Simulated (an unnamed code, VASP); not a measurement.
# LaSeI: VASP beside the unnamed code

```
La Se I
1.0
     4.54956    0.00000    0.00000
    -2.27478    3.94003    0.00000
     0.00000    0.00000   32.00000
La Se I
1 1 1
Cartesian
  0.0000 0.0000 16.0000
  0.0000 2.6267 17.8524
  2.2748 1.3133 14.1476
```

The cell was built by a generator and needn't be a form met in nature.

Alike in both runs: task single point; functional PBE; dispersion D3(BJ); k mesh 6 × 6 × 1; occupations gaussian, width 0.1 eV; no spin polarisation.

|  | VASP | unnamed code |
| --- | --- | --- |
| version | VASP 6.6.1 | unnamed code |
| potentials or method | VASP PAW PBE potentials, release 64 (La, Se, I) | scalar-relativistic, plane waves, PAW |
| plane-wave cutoff (eV) | 520 | 420 |
| valence electrons in the cell | 24 | 44 |

```tsv
	VASP	unnamed code	unnamed code less VASP
gap on the k mesh at the Fermi level (eV)	1.48	1.47	-0.001
least direct gap on the mesh (eV)	1.59	1.59	-0.003
rms of the force components (eV/Å)	1.383	1.377	-0.0060
```

Atom by atom the forces differ by 0.006 eV/Å (rms over components). The two sets of potentials don't hold the same shells in valence.

Caveats: spin-orbit coupling is left out, which moves the levels of the heavy elements. A hybrid or GW would open this gap; PBE tends to underestimate it.

How long it took:

- unnamed code: 6.2 s of wall time on 2 threads of an Arm Neoverse V1, started by `dft run input.yaml --threads 2 --pin off --max-ram 4096MiB --backend cpu --events-out ev --progress --plain --runs-dir out`.

Each time is that of a single run on a host shared with other jobs, which can slow it. A run may also have computed things that aren't shown. The unnamed code was a development build.
